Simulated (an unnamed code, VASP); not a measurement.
# Cross-check of Ti4O (O/Ti(0001)) between VASP and the unnamed code, part 2 of 3

One calculation is typed for both programs; each brings its own data sets. How far apart do they land? Of the first pair: The structure shown is the start of the unnamed-code relaxation below; VASP solves that cell, so the two are compared at the walk's first step.

VASP 6.6.1 and the unnamed code.

So far: Set-up; the unnamed code: relaxation, PBE.

## 3. VASP: single point, PBE, start cell, pair 1

Level of this step: PBE, no spin polarisation; plane waves and PAW (Ti_sv, O) (VASP).

The same cell, functional, mesh and smearing now go to VASP, with its own data sets.

Lines of VASP's logs that name or quote its potential files are left out.

Contents of INCAR:

```
SYSTEM = Ti4O
PREC = Accurate
ENCUT = 520
EDIFF = 1E-06
NELM = 120
ISMEAR = -1
SIGMA = 0.1
LREAL = .FALSE.
ALGO = Normal
GGA = PE
NBANDS = 33
LASPH = .TRUE.
LORBIT = 11
LWAVE = .FALSE.
LCHARG = .FALSE.
ISIF = 2
LDIPOL = .TRUE.
IDIPOL = 3
DIPOL = 0.5 0.5 0.511
LVHAR = .TRUE.
GGA_COMPAT = .FALSE.
NELMDL = -8
KPAR = 4
```

Contents of POSCAR:

```
Ti4O
1.0
    2.9500000000      0.0000000000      0.0000000000
    1.4750000000      2.5547749412      0.0000000000
    0.0000000000      0.0000000000     26.5080426807
Ti O
4 1
Direct
    0.6666665976      0.6666668048      0.3395195982
    0.9999999310      0.0000001382      0.4278814599
    0.6666665976      0.6666668048      0.5188087316
    0.9999999310      0.0000001382      0.6006206943
    0.3333332643      0.3333334715      0.6604804138
```

Contents of KPOINTS:

```
Automatic mesh
0
Gamma
12 12 1
0 0 0
```

The projector-augmented-wave data sets are Ti_sv and O (PBE family, release 64).

Run with:

```sh
> mpirun -np 4 vasp_std
```

Numbers of over 12 decimals in the logs are rounded to 6 here.

Log:

```text
[banner, memory and clock lines left out]
running    4 mpi-ranks, on    1 nodes
 distrk:  each k-point on    1 cores,    4 groups
 distr:  one band on    1 cores,    1 groups

 POSCAR found type information on POSCAR TiO
 POSCAR found :  2 types and       5 ions
 LDA part: xc-table for (Slater+PW92), standard interpolation
 POSCAR, INCAR and KPOINTS ok, starting setup
 FFT: planning ... GRIDC
 FFT: planning ... GRID_SOFT
 FFT: planning ... GRID
 WAVECAR not read
 entering main loop
       N       E                     dE             d eps       ncg     rms          rms(c)
DAV:   1     0.672831337914E+03    0.67283E+03   -0.29477E+04  1438   0.165E+03
DAV:   2     0.613642910635E+02   -0.61147E+03   -0.60301E+03  1344   0.514E+02
DAV:   3    -0.306177092478E+02   -0.91982E+02   -0.89987E+02  2106   0.167E+02
DAV:   4    -0.448559311276E+02   -0.14238E+02   -0.14142E+02  1892   0.582E+01
DAV:   5    -0.461356717000E+02   -0.12797E+01   -0.12788E+01  1994   0.158E+01
DAV:   6    -0.461719874694E+02   -0.36316E-01   -0.36305E-01  1948   0.321E+00
DAV:   7    -0.461729701155E+02   -0.98265E-03   -0.98243E-03  2001   0.459E-01
DAV:   8    -0.461729956537E+02   -0.25538E-04   -0.25526E-04  1860   0.824E-02    0.198E+01
DAV:   9    -0.176148706416E+03   -0.12998E+03   -0.12699E+03  2142   0.124E+02    0.582E+01
DAV:  10    -0.363790692852E+02    0.13977E+03   -0.94860E+02  1896   0.724E+01    0.314E+01
DAV:  11    -0.381981294631E+02   -0.18191E+01   -0.33553E+02  1816   0.680E+01    0.940E+00
DAV:  12    -0.392524336590E+02   -0.10543E+01   -0.38670E+01  1884   0.269E+01    0.108E+01
DAV:  13    -0.380089394216E+02    0.12435E+01   -0.70010E+00  1708   0.119E+01    0.716E+00
DAV:  14    -0.372843211803E+02    0.72462E+00   -0.29177E+00  1884   0.920E+00    0.440E+00
[...]
DAV:  26    -0.369998758043E+02    0.29109E-04   -0.56713E-04  1875   0.124E-01    0.299E-02
DAV:  27    -0.369999056815E+02   -0.29877E-04   -0.57617E-05  1676   0.476E-02    0.262E-02
DAV:  28    -0.369999382366E+02   -0.32555E-04   -0.11737E-04  1466   0.374E-02    0.260E-02
DAV:  29    -0.369999597352E+02   -0.21499E-04   -0.98826E-05  1587   0.434E-02    0.115E-02
DAV:  30    -0.369999771372E+02   -0.17402E-04   -0.75669E-06  1176   0.135E-02    0.734E-03
DAV:  31    -0.369999894831E+02   -0.12346E-04   -0.18850E-05  1308   0.164E-02    0.865E-03
DAV:  32    -0.369999941766E+02   -0.46936E-05   -0.37302E-06  1095   0.771E-03    0.300E-03
DAV:  33    -0.369999994885E+02   -0.53118E-05   -0.13566E-06   866   0.424E-03    0.167E-03
   1 F= -.37000006E+02 E0= -.36876028E+02  d E =-.247955E+00
```

Hardware: 4 MPI ranks of Intel Xeon Platinum 8375C at 2.90GHz (Ice Lake), shared host.

From OUTCAR (step 3):

```text
ion  position               nearest neighbor table
   1  0.667  0.667  0.340-   2 2.90   2 2.90   2 2.90
   2  1.000  0.000  0.428-   1 2.90   1 2.90   1 2.90
   3  0.667  0.667  0.519-   4 2.76   4 2.76   4 2.76
   4  1.000  0.000  0.601-   5 2.33   5 2.33   5 2.33   3 2.76   3 2.76   3 2.76
   5  0.333  0.333  0.660-   4 2.33   4 2.33   4 2.33

  LATTYP: Found a hexagonal cell.
 ALAT       =     2.9500000000
 C/A-ratio  =     8.9857771798

 Subroutine GETGRP returns: Found  6 space group operations
 (whereof  6 operations were pure point group operations)

The static configuration has the point symmetry C_3v.

 Found     19 irreducible k-points:

   k-points           NKPTS =     19   k-points in BZ     NKDIM =     19   number of bands    NBANDS=     33

   dimension x,y,z NGX =    24 NGY =   24 NGZ =  200
   dimension x,y,z NGXF=    48 NGYF=   48 NGZF=  400

   ENCUT  =  520.0 eV  38.22 Ry    6.18 a.u.   5.49  5.49 49.29*2*pi/ulx,y,z

   NELECT =      54.0000    total number of electrons

 k-points in reciprocal lattice and weights: Automatic mesh
   0.00000000  0.00000000  0.00000000       0.007
   0.08333333 -0.00000000  0.00000000       0.042
   0.16666667  0.00000000  0.00000000       0.042
   0.25000000  0.00000000  0.00000000       0.042
   0.33333333  0.00000000  0.00000000       0.042
   0.41666667  0.00000000  0.00000000       0.042
   0.50000000  0.00000000  0.00000000       0.021
   0.16666667  0.08333333  0.00000000       0.042
   0.25000000  0.08333333  0.00000000       0.083
[...]
-0.41666667  0.25000000  0.00000000       0.083
  -0.33333333  0.33333333  0.00000000       0.014

 dipolmoment           0.000000      0.000000      0.195552 electrons x Angstroem

 average (electrostatic) potential at core
       1 -82.2928       2 -82.1343       3 -81.8681       4 -82.1053       5 -75.3993

 E-fermi :  -1.3043

 k-point     1 :       0.0000    0.0000    0.0000
  band No.  band energies     occupation
    ...
     21      -4.0780      2.00000
     22      -1.6831      1.95574
     23      -1.6831      1.95574
     24      -1.6082      1.90861
     25      -1.4197      1.52071
     26      -0.9486      0.05547
     27      -0.8062      0.01364
     28      -0.5566      0.00113
     29      -0.5566      0.00113
     30      -0.5060      0.00068
    ...

 k-point     2 :       0.0833   -0.0000    0.0000
  band No.  band energies     occupation
    ...
     21      -3.9265      2.00000
     22      -2.0414      1.99874
     23      -1.6755      1.95233
     24      -1.5010      1.75464
     25      -1.4340      1.57088
     26      -1.1353      0.31164
     27      -0.8732      0.02650
     28      -0.6921      0.00438
     29      -0.6042      0.00182
     30      -0.4459      0.00037
    ...

 k-point     3 :       0.1667    0.0000    0.0000
  band No.  band energies     occupation
    ...
     22      -2.5283      1.99999
     23      -1.7437      1.97560
     24      -1.6855      1.95677
     25      -1.6320      1.92728
     26      -1.4318      1.56327
     27      -1.1219      0.27789
     28      -0.9177      0.04104
     29      -0.7565      0.00833
     30      -0.4591      0.00043
     31      -0.1878      0.00003
    ...

  Total       -1.9548671     -1.9548671     -9.4953303     -0.0000000      0.0000000     -0.0000000
  in kB      -15.6774522    -15.6774522    -76.1497240     -0.0000000      0.0000000     -0.0000000
  external PRESSURE =     -35.8348761 kB  Pullay stress =       0.0000000 kB

  energy-cutoff  :      520.00
  volume of cell :      199.78
      direct lattice vectors                 reciprocal lattice vectors
     2.950000000  0.000000000  0.000000000     0.338983051 -0.195711956  0.000000000
     1.475000000  2.554774941  0.000000000     0.000000000  0.391423911  0.000000000
     0.000000000  0.000000000 26.508042681     0.000000000  0.000000000  0.037724400

 POSITION                                       TOTAL-FORCE (eV/Angst)
 -----------------------------------------------------------------------------------
      2.95000      1.70318      9.00000        -0.000000      0.000000      0.657271
      2.95000      0.00000     11.34230         0.000000      0.000000     -0.624662
      2.95000      1.70318     13.75260         0.000000      0.000000     -0.716409
      2.95000      0.00000     15.92128        -0.000000      0.000000      6.564299
      1.47500      0.85159     17.50804         0.000000     -0.000000     -5.880500
 -----------------------------------------------------------------------------------
    total drift:                               -0.000001     -0.003121      0.000339

  FREE ENERGIE OF THE ION-ELECTRON SYSTEM (eV)
  ---------------------------------------------------
  free  energy   TOTEN  =       -37.0000060234 eV

  energy  without entropy=      -36.7520508123  energy(sigma->0) =      -36.87602842

 vacuum level on the upper side and lower side of the slab         7.798         3.104

 total charge
# of ion       s       p       d       tot
------------------------------------------
    1        2.247   6.062   1.871  10.181
    2        2.243   6.114   1.857  10.214
    3        2.254   6.131   1.890  10.276
    4        2.210   6.134   1.782  10.125
    5        1.601   3.144   0.000   4.746
--------------------------------------------------
tot         10.555  27.586   7.400  45.541

[... 3 further parts left out ...]
```

This run has no spin polarisation, so a moment on Ti, if there is one, isn't seen.

## 4. Side by side

Known differences besides the potentials themselves: the cutoff is 420 eV in the unnamed code and 520 eV in VASP. Total energies have different zeros and are not compared.

Forces (eV/Å; atoms numbered as in POSCAR):

```
atom       unnamed x, y, z          VASP x, y, z
 Ti1   0.000, 0.000, 0.648   0.000, 0.000, 0.657
 Ti2  0.000, 0.000, -0.626  0.000, 0.000, -0.625
 Ti3  0.000, 0.000, -0.712  0.000, 0.000, -0.716
 Ti4   0.000, 0.000, 6.601   0.000, 0.000, 6.564
  O5  0.000, 0.000, -5.911  0.000, 0.000, -5.880
```

The forces differ by 13 meV/Å r.m.s., which is 0.6 % of the r.m.s. force of 2.295 eV/Å (both taken over all components). Where the cell holds vacuum, a pressure given here is an average over it and none of the material.

## 5. The unnamed code: relaxation, PBE

This run makes the geometry at which the two programs are then compared.

The structure compared here is the end of the unnamed-code relaxation.

This is the run of step 2 again, met here at its other cell.

## 6. VASP: single point, PBE, relaxed atoms in a fixed cell, pair 2

The same cell, functional, mesh and smearing now go to VASP, with its own data sets.

INCAR: that of step 3 with these lines changed.

```diff
@@ -18,3 +18,3 @@
 IDIPOL = 3
-DIPOL = 0.5 0.5 0.511
+DIPOL = 0.5 0.5 0.509
 LVHAR = .TRUE.
```

Contents of POSCAR:

```
Ti4O
1.0
    2.9500000000      0.0000000000      0.0000000000
    1.4750000000      2.5547749412      0.0000000000
    0.0000000000      0.0000000000     26.5080426807
Ti O
4 1
Direct
    0.6666666666      0.6666666666      0.3395195982
    1.0000000000      1.0000000000      0.4278814598
    0.6666666666      0.6666666666      0.5155582279
    1.0000000000      1.0000000000      0.6094868314
    0.3333333333      0.3333333333      0.6420140996
```

KPOINTS is that of step 3.

Run with:

```sh
> mpirun -np 4 vasp_std
```

Log:

```text
[... set-up lines as in an earlier step ...]
 entering main loop
       N       E                     dE             d eps       ncg     rms          rms(c)
DAV:   1     0.684084562007E+03    0.68408E+03   -0.29544E+04  1446   0.165E+03
DAV:   2     0.627652076470E+02   -0.62132E+03   -0.61256E+03  1329   0.516E+02
DAV:   3    -0.331241472615E+02   -0.95889E+02   -0.94727E+02  2082   0.173E+02
DAV:   4    -0.468050396593E+02   -0.13681E+02   -0.13608E+02  1884   0.575E+01
[...]
DAV:  34    -0.398309585077E+02   -0.13092E-05   -0.23769E-07   748   0.213E-03    0.129E-03
DAV:  35    -0.398309605305E+02   -0.20228E-05   -0.29474E-07   740   0.308E-03    0.798E-04
DAV:  36    -0.398309612043E+02   -0.67375E-06   -0.13785E-07   721   0.176E-03
   1 F= -.39830961E+02 E0= -.39710546E+02  d E =-.240831E+00
```

OUTCAR, selected parts (step 6):

```text
  Total        1.0163274      1.0163274     -1.2091060      0.0000000     -0.0000000      0.0000000
  in kB        8.1506436      8.1506436     -9.6966703      0.0000000     -0.0000000      0.0000000
  external PRESSURE =       2.2015390 kB  Pullay stress =       0.0000000 kB

 POSITION                                       TOTAL-FORCE (eV/Angst)
 -----------------------------------------------------------------------------------
      2.95000      1.70318      9.00000        -0.000000      0.000000      0.505378
      0.00000      0.00000     11.34230         0.000000      0.000000     -0.496183
      2.95000      1.70318     13.66644         0.000000     -0.000000     -0.001387
      0.00000      0.00000     16.15630         0.000000      0.000000     -0.078080
      1.47500      0.85159     17.01854        -0.000000      0.000000      0.070272
 -----------------------------------------------------------------------------------
    total drift:                                0.000001      0.000001     -0.000063

  FREE ENERGIE OF THE ION-ELECTRON SYSTEM (eV)
  ---------------------------------------------------
  free  energy   TOTEN  =       -39.8309612043 eV

  energy  without entropy=      -39.5901301634  energy(sigma->0) =      -39.71054568

[... 2 parts as in an earlier step ...]

[... 1 further part left out ...]
[key lines of the parts left out:]
E-fermi :   0.2113
```

## 7. Differences

Both answers:

```
                                   quantity  unnamed  VASP  difference
 work function, lower of the two faces (eV)    4.43  4.42        0.00
work function, higher of the two faces (eV)    5.01  5.03       -0.02
```

Forces (eV/Å; atoms numbered as in POSCAR):

```
atom       unnamed x, y, z          VASP x, y, z
 Ti1   0.000, 0.000, 0.495   0.000, 0.000, 0.505
 Ti2  0.000, 0.000, -0.495  0.000, 0.000, -0.496
 Ti3   0.000, 0.000, 0.001  0.000, 0.000, -0.001
 Ti4   0.000, 0.000, 0.000  0.000, 0.000, -0.078
  O5   0.000, 0.000, 0.000   0.000, 0.000, 0.070
```

The forces differ by 27 meV/Å r.m.s., which is 14.8 % of the r.m.s. force of 0.185 eV/Å (both taken over all components). Where the cell holds vacuum, a pressure given here is an average over it and none of the material.

## 8. The unnamed code: relaxation, PBE

The two programs are compared at the cell with which this relaxation starts, whose forces are those of its first step. This pair takes another composition, Ti8O, with 18 atoms.

The structure compared here is the start of the unnamed-code relaxation; VASP solves that cell, so the two are compared at the walk's first step.

Contents of input.yaml:

```yaml
crystal:
  lattice:
    - [5.9, 0.0, 0.0]
    - [2.95, 5.1095498824, 0.0]
    - [0.0, 0.0, 26.5080426807]
  atoms:
    - { symbol: Ti, position: [0.3333333333, 0.3333333333, 0.3395195982] }
    - { symbol: Ti, position: [0.0, 0.0, 0.4278814598] }
    - { symbol: Ti, position: [0.3333333333, 0.3333333333, 0.5188087298] }
    - { symbol: Ti, position: [0.0, 0.0, 0.600620688] }
    - { symbol: Ti, position: [0.3333333333, 0.8333333333, 0.3395195982] }
    - { symbol: Ti, position: [0.0, 0.5, 0.4278814598] }
    - { symbol: Ti, position: [0.3333333333, 0.8333333333, 0.5188087298] }
    - { symbol: Ti, position: [0.0, 0.5, 0.600620688] }
    - { symbol: Ti, position: [0.8333333333, 0.3333333333, 0.3395195982] }
    - { symbol: Ti, position: [0.5, 0.0, 0.4278814598] }
    - { symbol: Ti, position: [0.8333333333, 0.3333333333, 0.5188087298] }
    - { symbol: Ti, position: [0.5, 0.0, 0.600620688] }
    - { symbol: Ti, position: [0.8333333333, 0.8333333333, 0.3395195982] }
    - { symbol: Ti, position: [0.5, 0.5, 0.4278814598] }
    - { symbol: Ti, position: [0.8333333333, 0.8333333333, 0.5188087298] }
    - { symbol: Ti, position: [0.5, 0.5, 0.600620688] }
    - { symbol: O, position: [0.1666666667, 0.1666666667, 0.6604804018] }
    - { symbol: O, position: [0.6666666667, 0.1666666667, 0.6604804018] }
kpoints:
  mp_grid: { grid: [6, 6, 1] }
hamiltonian:
  xc: pbe
scf:
  occupations: { method: fermi_dirac, width: 0.1 }
  convergence: { dr2_threshold: 1.0e-08 }
efield:
  axis: 3
  dipole_correction: true
  ramp_position: 0.97
  ramp_width: 0.06
relax:
  f_tol: 0.02
  max_steps: 60
  constraints: [{ sites: [0, 1, 4, 5, 8, 9, 12, 13] }]
output:
  dos: { projected: true, e_range: [-8, 4] }
  write_potential: true
  write_density: true
  volumetric_format: npy
  elf: true
```

Run with:

```sh
> dft run input.yaml --threads 4 --pin off --max-ram 16384MiB --backend cpu --events-out ev --progress --plain --runs-dir out
```

Log:

```text
[...]
Crystal: 18 atoms, lattice volume = 799.121 Å³
Basis set: ecut = 420 eV, 15545 PW (Γ), exchange–correlation on 80×80×360 points (8 copies of the dense FFT grid, shifted against one another)
Bands: 123, of which v1, the nominal top of the filled ones, is band 102 counted from 1 (101 counted from 0)
Symmetry: 4 space group operations
[...]
- { symbol: Ti, position: [0.833333, 0.833333, 0.3395195982] }
    - { symbol: Ti, position: [0.500000, 0.500000, 0.4278814598] }
    - { symbol: Ti, position: [0.830896, 0.838208, 0.518424] }
    - { symbol: Ti, position: [0.500931, 0.498137, 0.598963] }
    - { symbol: O, position: [0.154021, 0.191958, 0.640687] }
    - { symbol: O, position: [0.654021, 0.191958, 0.640687] }
[key lines of the parts left out:]
SCF converged after 7 iterations
Free energy (F): -41128.859421 eV
Fermi energy:    2.065302 eV
Dipole field:    D = -0.001644 V/Å  (p = -0.007262 e·Å, saw-weighted, corrected)
Work function:   Φ+ = 4.4611 eV   Φ− = 4.4175 eV
```

It took 4.1 min on 4 threads of Arm Neoverse V2, shared host; peak memory 2.8 GiB.

(Continued in part 3 of 3.)

[Lines on the potential files, build, host, timing and source positions are cut from VASP's logs without a mark.]

[Logs are printed without paths, hosts, clocks, repeated set-up lines and the standing remarks that a program may print on its own settings, such as how far it seeks lower states.]

[Hosts, paths, dates, database ids (printed as entryN), source tags and the programs' standing remarks are cut or masked in the printed files.]

[VASP runs that did not converge can be left out without a line of their own.]
